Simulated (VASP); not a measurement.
Input of a VASP 6.6.1 run:

The input INCAR:

```
SYSTEM = InGaO
PREC     = Normal         ! precision mode
ENCUT    = 520            ! plane-wave cutoff, eV
EDIFF    = 1E-4           ! SCF threshold, eV
ISMEAR   = 0              ! smearing method
SIGMA    = 0.15           ! smearing width, eV
LREAL    = .False.        ! projectors in reciprocal space
LASPH    = .True.         ! aspherical terms in the spheres
NELM     = 60             ! most SCF steps
ALGO     = Fast           ! electronic algorithm
ISIF     = 3              ! what is computed and relaxed
LWAVE    = .False.        ! write WAVECAR
LCHARG   = .False.        ! write CHGCAR
GGA      = PE             ! functional
IBRION   = 2              ! ionic algorithm
NSW      = 24             ! ionic steps
EDIFFG   = -0.08          ! ionic threshold
KPAR     = 2
```

KPOINTS

```
regular mesh
0
Gamma
  4 4 4
  0 0 0
```

Contents of POSCAR:

```
InGaO
1.0
    4.1503916200      0.0000000000      0.0000000000
   -2.0751958100      3.5943445800      0.0000000000
    0.0000000000      0.0000000000      3.7763050800
In Ga O
1 1 1
Direct
    0.6666666700      0.3333333300      0.5000000000
    0.0000000000      0.0000000000      0.5000000000
    0.3333333300      0.6666666700      0.0000000000
```

Potentials or basis: VASP PAW PBE potentials, release 64 (In_d, Ga_d, O).

Run with:

```sh
$ cat potpaw_PBE.64/In_d/POTCAR potpaw_PBE.64/Ga_d/POTCAR potpaw_PBE.64/O/POTCAR > POTCAR
$ mpirun -np 2 vasp_std > vasp.out
```

Problem. What does it give for the band gap on the k mesh?

Solution. None (metal or under the smearing width).

Problem. Estimate the relaxed volume.

Solution. 18.56 Å³/atom.

Stress tensor (GPa, compression positive):
```
-0.17  0.00  0.00
 0.00 -0.17  0.00
 0.00  0.00 -0.52
```

Caveat: the k mesh is coarse (spacing up to 0.44 Å⁻¹), so the values aren't converged.

The PBE cell relaxation behind this (3 atoms in its input) took 39 s of wall time on 2 MPI ranks of Intel Xeon Platinum 8488C (Sapphire Rapids). The host was shared with other jobs.
